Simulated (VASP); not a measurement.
# SrHfMgTiO6 (F-43m) in VASP: a series of runs

The runs below take SrHfMgTiO6 through single point, relaxation of cell and atoms, with PBEsol.

Program: VASP 6.6.1. These are calculated values, not measurements. Logs are shortened: lines on timing, memory, paths and dates and some standing lists are left out, and cuts for length are marked.

## 1. The cell of the first run

The structure is cubic, space group F-43m (No. 216). Conventional cell: a = 7.923 Å, b = 7.923 Å, c = 7.923 Å, α = 90.00°, β = 90.00°, γ = 90.00°. Within 3.7 Å of Mg (site symmetry -43m) lie 12 O at 2.80 Å and 4 Ti at 3.43 Å and 4 Hf at 3.43 Å. Within 3.7 Å of Sr (site symmetry -43m) lie 12 O at 2.80 Å and 4 Hf at 3.43 Å and 4 Ti at 3.43 Å. Ti (site symmetry -43m) has 6 O at 1.93 Å within 2.6 Å. Hf (site symmetry -43m) has 6 O at 2.03 Å within 2.7 Å. Within 2.6 Å of O (site symmetry 2mm) lie 1 Ti at 1.93 Å and 1 Hf at 2.03 Å.

## 2. Single point, PBEsol

The input, INCAR:

```
  ALGO = Normal
  EDIFF = 1E-7
  ENCUT = 520
  GGA = PS
  ISIF = 2
  ISMEAR = 0
  LASPH = T
  LCHARG = F
  LREAL = F
  LWAVE = F
  NBANDS = 46
  NELM = 100
  PREC = Accurate
  SIGMA = 0.03
```

The input, KPOINTS:

```
k-points
0
Gamma
  6 6 6
```

The input, POSCAR:

```
SrHfMgTiO6
1.0
    0.0000000000      3.9612735678      3.9612735678
    3.9612735678      0.0000000000      3.9612735678
    3.9612735678      3.9612735678      0.0000000000
Mg Sr Ti Hf O
1 1 1 1 6
Direct
    0.2500000000      0.2500000000      0.2500000000
    0.7500000000      0.7500000000      0.7500000000
    0.5000000000      0.5000000000      0.5000000000
    0.0000000000      0.0000000000      0.0000000000
    0.7432158644      0.2567841356      0.2567841356
    0.2567841356      0.7432158644      0.7432158644
    0.2567841356      0.7432158644      0.2567841356
    0.7432158644      0.2567841356      0.7432158644
    0.2567841356      0.2567841356      0.7432158644
    0.7432158644      0.7432158644      0.2567841356
```

Potentials or basis: VASP PAW PBE potentials, release 64 (Mg, Sr_sv, Ti_sv, Hf_pv, O).

Launch:

```bash
> cat potpaw_PBE.64/Mg/POTCAR potpaw_PBE.64/Sr_sv/POTCAR potpaw_PBE.64/Ti_sv/POTCAR potpaw_PBE.64/Hf_pv/POTCAR potpaw_PBE.64/O/POTCAR > POTCAR
> mpirun -np 1 vasp_std > vasp.out
```

OUTCAR:

```text
EDIFF = 1E-7
   ENCUT = 520
   GGA = PS
   ISIF = 2
   ISMEAR = 0
   LASPH = T
   LREAL = F
   NELM = 100
   PREC = Accurate

 ion  position               nearest neighbor table
   1  0.250  0.250  0.250-   5 2.80   7 2.80   9 2.80   6 2.80   8 2.80   9 2.80   6 2.80   7 2.80
                            10 2.80   5 2.80   8 2.80  10 2.80   4 3.43   4 3.43   4 3.43   4 3.43
   2  0.750  0.750  0.750-   6 2.80   7 2.80   9 2.80   5 2.80   8 2.80   9 2.80   5 2.80   7 2.80
                            10 2.80   6 2.80   8 2.80  10 2.80   4 3.43   3 3.43   3 3.43   3 3.43
   3  0.500  0.500  0.500-   5 1.93   6 1.93   7 1.93   8 1.93   9 1.93  10 1.93   2 3.43   2 3.43
                             2 3.43   2 3.43
   4  0.000  0.000  0.000-   5 2.03   6 2.03   7 2.03   8 2.03   9 2.03  10 2.03   1 3.43   2 3.43
                             2 3.43   2 3.43   2 3.43   1 3.43   1 3.43   1 3.43
   5  0.743  0.257  0.257-   3 1.93   4 2.03   1 2.80   1 2.80   2 2.80   2 2.80
   6  0.257  0.743  0.743-   3 1.93   4 2.03   2 2.80   1 2.80   1 2.80   2 2.80
   7  0.257  0.743  0.257-   3 1.93   4 2.03   1 2.80   1 2.80   2 2.80   2 2.80
   8  0.743  0.257  0.743-   3 1.93   4 2.03   2 2.80   1 2.80   1 2.80   2 2.80
   9  0.257  0.257  0.743-   3 1.93   4 2.03   1 2.80   1 2.80   2 2.80   2 2.80
  10  0.743  0.743  0.257-   3 1.93   4 2.03   2 2.80   1 2.80   1 2.80   2 2.80

  LATTYP: Found a face centered cubic cell.
 ALAT       =     7.9225471356

  Lattice vectors:

 A1 = (   0.0000000000,   3.9612735678,   3.9612735678)
 A2 = (   3.9612735678,   0.0000000000,   3.9612735678)
 A3 = (   3.9612735678,   3.9612735678,   0.0000000000)

Analysis of symmetry for initial positions (statically):
=====================================================================
 Subroutine PRICEL returns:
 Original cell was already a primitive cell.

 Routine SETGRP: Setting up the symmetry group for a
 face centered cubic supercell.

 Subroutine GETGRP returns: Found 24 space group operations
 (whereof 24 operations were pure point group operations)
 out of a pool of 48 trial point group operations.

The static configuration has the point symmetry T_d .

Analysis of symmetry for dynamics (positions and initial velocities):
=====================================================================
 Subroutine PRICEL returns:
 Original cell was already a primitive cell.

 Routine SETGRP: Setting up the symmetry group for a
 face centered cubic supercell.

 Subroutine GETGRP returns: Found 24 space group operations
 (whereof 24 operations were pure point group operations)
 out of a pool of 48 trial point group operations.

The dynamic configuration has the point symmetry T_d .

 Subroutine INISYM returns: Found 24 space group operations
 (whereof 24 operations are pure point group operations),
 and found     1 'primitive' translations

----------------------------------------------------------------------------------------

                                     Primitive cell

  volume of cell :     124.3181

  direct lattice vectors                    reciprocal lattice vectors
     0.000000000  3.961273568  3.961273568    -0.126222032  0.126222032  0.126222032
     3.961273568  0.000000000  3.961273568     0.126222032 -0.126222032  0.126222032
     3.961273568  3.961273568  0.000000000     0.126222032  0.126222032 -0.126222032

  length of vectors
     5.602086804  5.602086804  5.602086804     0.218622973  0.218622973  0.218622973

  position of ions in fractional coordinates (direct lattice)
     0.250000000  0.250000000  0.250000000
     0.750000000  0.750000000  0.750000000
     0.500000000  0.500000000  0.500000000
     0.000000000  0.000000000  0.000000000
     0.743215864  0.256784136  0.256784136
     0.256784136  0.743215864  0.743215864
     0.256784136  0.743215864  0.256784136
     0.743215864  0.256784136  0.743215864
     0.256784136  0.256784136  0.743215864
     0.743215864  0.743215864  0.256784136

  ion indices of the primitive-cell ions
   primitive index   ion index
                 1           1
                 2           2
                 3           3
                 4           4
                 5           5
                 6           6
                 7           7
                 8           8
                 9           9
                10          10

----------------------------------------------------------------------------------------

 KPOINTS: k-points

Automatic generation of k-mesh.
 Grid dimensions read from file:
 generate k-points for:    6    6    6

 Generating k-lattice:

  Cartesian coordinates                     Fractional coordinates (reciprocal lattice)
    -0.021037005  0.021037005  0.021037005     0.166666667  0.000000000  0.000000000
     0.021037005 -0.021037005  0.021037005     0.000000000  0.166666667  0.000000000
     0.021037005  0.021037005 -0.021037005     0.000000000  0.000000000  0.166666667

  Length of vectors
     0.036437162  0.036437162  0.036437162

  Shift w.r.t. Gamma in fractional coordinates (k-lattice)
     0.000000000  0.000000000  0.000000000

 Subroutine IBZKPT returns following result:
 ===========================================

 Found     16 irreducible k-points:

 Following reciprocal coordinates:
            Coordinates               Weight
  0.000000  0.000000  0.000000      1.000000
  0.166667  0.000000  0.000000      8.000000
  0.333333  0.000000  0.000000      8.000000
  0.500000  0.000000  0.000000      4.000000
  0.166667  0.166667  0.000000      6.000000
  0.333333  0.166667  0.000000     24.000000
[... 8 lines left out ...]
 -0.333333  0.333333  0.166667     24.000000
 -0.333333  0.500000  0.166667     12.000000
   k-points           NKPTS =     16   k-points in BZ     NKDIM =     16   number of bands    NBANDS=     46
   number of dos      NEDOS =    301   number of ions     NIONS =     10
   total plane-waves  NPLWV =  74088
   dimension x,y,z NGX =    42 NGY =   42 NGZ =   42
   dimension x,y,z NGXF=    84 NGYF=   84 NGZF=   84
   ions per type =               1   1   1   1   6
   NGX,Y,Z   is equivalent  to a cutoff of  12.46, 12.46, 12.46 a.u.
   NGXF,Y,Z  is equivalent  to a cutoff of  24.93, 24.93, 24.93 a.u.
 SYSTEM =  unknown system
   PREC   = accura    normal or accurate (medium, high low for compatibility)
   ISTART =      0    job   : 0-new  1-cont  2-samecut
   ICHARG =      2    charge: 1-file 2-atom 10-const
   ISPIN  =      1    spin polarized calculation?
   LNONCOLLINEAR =      F non collinear calculations
   LSORBIT =      F    spin-orbit coupling
   LASPH  =      T    aspherical Exc in radial PAW
   ENCUT  =  520.0 eV  38.22 Ry    6.18 a.u.  10.42 10.42 10.42*2*pi/ulx,y,z
   NELM   =    100;   NELMIN=  2; NELMDL= -5     # of ELM steps
   EDIFF  = 0.1E-06   stopping-criterion for ELM
   LREAL  =      F    real-space projection
   EDIFFG = 0.1E-05   stopping-criterion for IOM
   NSW    =      0    number of steps for IOM
   IBRION =     -1    ionic relax: 0-MD 1-quasi-New 2-CG
   NFREE  =      0    steps in history (QN), initial steepest desc. (CG)
   ISIF   =      2    stress and relaxation
   ISYM   =      2    0-nonsym 1-usesym 2-fastsym
   POTIM  = 0.5000    time-step for ionic-motion
   TEBEG  =    0.0;   TEEND  =   0.0 temperature during run
   PSTRESS=    0.0 pullay stress
   NELECT =      70.0000    total number of electrons
   NUPDOWN=      -1.0000    fix difference up-down
   EMIN   =  10.00;   EMAX   =-10.00  energy-range for DOS
   EFERMI =   0.00;   METHOD = LEGACY
   ISMEAR =     0;   SIGMA  =   0.03  broadening in eV -4-tet -1-fermi 0-gaus
   EFERMI_NEDOS =   21; number of points for ismear=-14 and -15
   IALGO  =     38    algorithm
   IMIX   =      4    mixing-type and parameters
     AMIX     =   0.40;   BMIX     =  1.00
     AMIX_MAG =   1.60;   BMIX_MAG =  1.00
  volume/ion in A,a.u.               =      12.43        83.89
  Fermi-wavevector in a.u.,A,eV,Ry     =   1.351853  2.554631 24.864721  1.827505
  Thomas-Fermi vector in A             =   2.479240
   LORBIT       =      0    0 simple, 1 ext, 2 COOP (PROOUT), +10 PAW based schemes
   GGA     = PS    functional components
   LHFCALC =     F    Hartree Fock is set to
   AEXX    =    0.0000 exact exchange contribution
   IVDW    =     0    specifies the selected vdW correction
   LEPSILON=     F    determine dielectric tensor
   LRPA    =     F    only Hartree local field effects (RPA)
 non-spin polarized calculation
 Gauss-broadening in eV      SIGMA  =   0.03
  energy-cutoff  :      520.00
  volume of cell :      124.32
 maximum number of plane-waves:      3383
 NGX is ok and might be reduce to    42
   NGX = 21   NGY = 21   NGZ = 21

 number of electron      69.9999982 magnetization

 Free energy of the ion-electron system (eV)
  ---------------------------------------------------
  ext. energy  EPLUGINS =         0.00000000
  ---------------------------------------------------
  free energy    TOTEN  =       -83.41388446 eV

  energy without entropy =      -83.41388446  energy(sigma->0) =      -83.41388446

 E-fermi :   3.3014     XC(G=0): -10.9997

 val. band max:        3.1355665454   @ k =   0.0000   0.0000   0.0000
 cond. band min:       4.7199917874   @ k =   0.0000   0.0000   0.0000
 fundamental gap:      1.5844252420
 Fermi energy:         3.3013913423

 k-point     1 :       0.0000    0.0000    0.0000
  band No.  band energies     occupation
      1     -52.8200      2.00000
      2     -29.6424      2.00000
      3     -29.2363      2.00000
      4     -29.2363      2.00000
      5     -29.2363      2.00000
      6     -25.6008      2.00000
[... 38 lines left out ...]
     45       9.5119      0.00000
     46       9.5119      0.00000

 k-point     2 :       0.1667    0.0000    0.0000
  band No.  band energies     occupation
      1     -52.8200      2.00000
      2     -29.6435      2.00000
      3     -29.2362      2.00000
      4     -29.2362      2.00000
      5     -29.2352      2.00000
      6     -25.6015      2.00000
[... 38 lines left out ...]
     45       9.6755      0.00000
     46       9.6755      0.00000

 k-point     3 :       0.3333    0.0000    0.0000
  band No.  band energies     occupation
      1     -52.8200      2.00000
      2     -29.6456      2.00000
      3     -29.2361      2.00000
      4     -29.2361      2.00000
      5     -29.2327      2.00000
      6     -25.6029      2.00000
[... 38 lines left out ...]
     45      10.0879      0.00000
     46      10.1317      0.00000

 k-point     4 :       0.5000    0.0000    0.0000
  band No.  band energies     occupation
      1     -52.8200      2.00000
      2     -29.6467      2.00000
      3     -29.2360      2.00000
      4     -29.2360      2.00000
      5     -29.2315      2.00000
      6     -25.6036      2.00000
[... 528 lines left out ...]
     45      10.0942      0.00000
     46      10.3085      0.00000

 k-point    15 :      -0.3333    0.3333    0.1667
  band No.  band energies     occupation
      1     -52.8200      2.00000
      2     -29.6478      2.00000
      3     -29.2367      2.00000
      4     -29.2361      2.00000
      5     -29.2302      2.00000
      6     -25.6040      2.00000
[... 38 lines left out ...]
     45      10.1441      0.00000
     46      10.2974      0.00000

 k-point    16 :      -0.3333    0.5000    0.1667
  band No.  band energies     occupation
      1     -52.8200      2.00000
      2     -29.6482      2.00000
      3     -29.2369      2.00000
      4     -29.2363      2.00000
      5     -29.2300      2.00000
      6     -25.6035      2.00000
[... 38 lines left out ...]
     45       9.8936      0.00000
     46      10.4794      0.00000

------------------------ aborting loop because EDIFF is reached ----------------------------------------

  FORCE on cell =-STRESS in cart. coord.  units (eV):
  Direction    XX          YY          ZZ          XY          YZ          ZX
  --------------------------------------------------------------------------------------
  -------------------------------------------------------------------------------------
  Total       -0.4620665     -0.4620665     -0.4620665      0.0000000     -0.0000000      0.0000000
  in kB       -5.9549832     -5.9549832     -5.9549832      0.0000000     -0.0000000      0.0000000
  external PRESSURE =      -5.9549832 kB  Pullay stress =       0.0000000 kB

 VOLUME and BASIS-vectors are now :
 -----------------------------------------------------------------------------
  energy-cutoff  :      520.00
  volume of cell :      124.32
      direct lattice vectors                 reciprocal lattice vectors
     0.000000000  3.961273568  3.961273568    -0.126222032  0.126222032  0.126222032
     3.961273568  0.000000000  3.961273568     0.126222032 -0.126222032  0.126222032
     3.961273568  3.961273568  0.000000000     0.126222032  0.126222032 -0.126222032

 POSITION                                       TOTAL-FORCE (eV/Angst)
 -----------------------------------------------------------------------------------
      1.98064      1.98064      1.98064         0.000000      0.000000      0.000000
      5.94191      5.94191      5.94191         0.000000      0.000000      0.000000
      3.96127      3.96127      3.96127         0.000000      0.000000      0.000000
      0.00000      0.00000      0.00000         0.000000      0.000000      0.000000
      2.03438      3.96127      3.96127        -0.171590      0.000000      0.000000
      5.88816      3.96127      3.96127         0.171590      0.000000      0.000000
      3.96127      2.03438      3.96127         0.000000     -0.171590      0.000000
      3.96127      5.88816      3.96127         0.000000      0.171590      0.000000
      3.96127      3.96127      2.03438         0.000000      0.000000     -0.171590
      3.96127      3.96127      5.88816         0.000000      0.000000      0.171590
 -----------------------------------------------------------------------------------
    total drift:                               -0.000000     -0.000000     -0.000000

  FREE ENERGIE OF THE ION-ELECTRON SYSTEM (eV)
  ---------------------------------------------------
  free  energy   TOTEN  =       -83.4138844561 eV

  energy  without entropy=      -83.4138844561  energy(sigma->0) =      -83.41388446
```

Run time: 2.3 min. Hardware: 1 thread of Intel Xeon Platinum 8488C (Sapphire Rapids), shared host; peak memory 0.32 GiB.

What came out:

- Free energy: -83.4139 eV
- Pressure: -0.6 GPa
- Largest force: 0.172 eV/Å
- Band gap on the k mesh: 1.58 eV

Forces in eV/Å, atoms in the order of the input:
```
Mg   0.000  0.000  0.000
Sr   0.000  0.000  0.000
Ti   0.000  0.000  0.000
Hf   0.000  0.000  0.000
O   -0.172  0.000  0.000
O    0.172  0.000  0.000
O    0.000 -0.172  0.000
O    0.000  0.172  0.000
O    0.000  0.000 -0.172
O    0.000  0.000  0.172
```

Caveat: the PAW data sets were made with another functional, which shifts forces and pressure a little; spin-orbit coupling is left out, which moves the levels of the heavy elements.

## 3. Relaxation of cell and atoms, PBEsol

This run uses another cell than the first one, of 12.57 Å³/atom.

The input, INCAR:

```
PREC = Accurate
ENCUT = 600
EDIFF = 1E-6
ISMEAR = 0
SIGMA = 0.03
LREAL = False
LASPH = True
NELM = 100
ALGO = Normal
ISIF = 3
LWAVE = False
LCHARG = False
GGA = PS
IBRION = 2
NSW = 80
EDIFFG = -0.02
```

The input, KPOINTS:

```
regular mesh
0
Gamma
  6 6 6
```

The input, POSCAR:

```
SrHfMgTiO6
1.0
    0.0000000000      3.9758069044      3.9758069044
    3.9758069044      0.0000000000      3.9758069044
    3.9758069044      3.9758069044      0.0000000000
Mg Sr Ti Hf O
1 1 1 1 6
Direct
    0.2500000000      0.2500000000      0.2500000000
    0.7500000000      0.7500000000      0.7500000000
    0.5000000000      0.5000000000      0.5000000000
    0.0000000000      0.0000000000      0.0000000000
    0.7518357400      0.2481642600      0.2481642600
    0.2481642600      0.7518357400      0.7518357400
    0.2481642600      0.7518357400      0.2481642600
    0.7518357400      0.2481642600      0.7518357400
    0.2481642600      0.2481642600      0.7518357400
    0.7518357400      0.7518357400      0.2481642600
```

Potentials or basis: VASP PAW PBE potentials, release 64 (Mg, Sr_sv, Ti_sv, Hf_pv, O).

Launch:

```bash
> cat potpaw_PBE.64/Mg/POTCAR potpaw_PBE.64/Sr_sv/POTCAR potpaw_PBE.64/Ti_sv/POTCAR potpaw_PBE.64/Hf_pv/POTCAR potpaw_PBE.64/O/POTCAR > POTCAR
> mpirun -np 1 vasp_std > vasp.out
```

It took 11 min on 1 thread of Intel Xeon Platinum 8488C (Sapphire Rapids), shared host; peak memory 0.44 GiB.

The run converged. Its results:

```
Free energy                           : -83.4327 eV
Relaxed volume                        : 12.39 Å³/atom
Relaxed cell                          : a = 5.595 Å, b = 5.595 Å, c = 5.595 Å, α = 60.00°, β = 60.00°, γ = 60.00°
Space group after relaxing (to 0.1 Å) : F-43m (No. 216)
Energy gained by relaxing             : 58.0 meV/atom
Ionic steps                           : 8
Pressure after relaxing               : 0.0 GPa
Band gap on the k mesh                : 1.60 eV
```

Step by step:
```tsv
step	energy change (eV)	largest force (eV/Å)	pressure (GPa)	volume (Å³)
1	0.0000	2.9384	-0.16	125.69
2	0.2473	3.5495	-0.79	125.46
3	-0.5664	0.0061	-2.51	125.59
4	-0.5707	0.0932	2.10	122.42
5	-0.5803	0.0524	-0.03	123.84
6	-0.5803	0.0506	-0.08	123.88
7	-0.5803	0.0449	-0.02	123.84
8	-0.5804	0.0015	-0.05	123.86
```

Final structure:
```
CELL_PARAMETERS angstrom
0.00000 3.95637 3.95637
3.95637 0.00000 3.95637
3.95637 3.95637 0.00000
ATOMIC_POSITIONS crystal
Mg 0.25000 0.25000 0.25000
Sr 0.75000 0.75000 0.75000
Ti 0.50000 0.50000 0.50000
Hf 0.00000 0.00000 0.00000
O 0.74367 0.25633 0.25633
O 0.25633 0.74367 0.74367
O 0.25633 0.74367 0.25633
O 0.74367 0.25633 0.74367
O 0.25633 0.25633 0.74367
O 0.74367 0.74367 0.25633
```

Levels at points of the mesh, in eV from the valence-band top:
```
           k point  band 33  band 34  band 35  band 36  band 37  band 38
(0.00, 0.00, 0.00)     0.00     0.00     0.00     1.60     2.61     2.61
(0.50, 0.00, 0.00)    -0.79    -0.66    -0.54     3.09     3.66     3.66
(0.50, 0.50, 0.00)    -0.61    -0.61    -0.06     2.72     4.05     4.05
```

Caveat: the PAW data sets were made with another functional, which shifts forces and pressure a little; spin-orbit coupling is left out, which moves the levels of the heavy elements. A k mesh can miss the band edges.
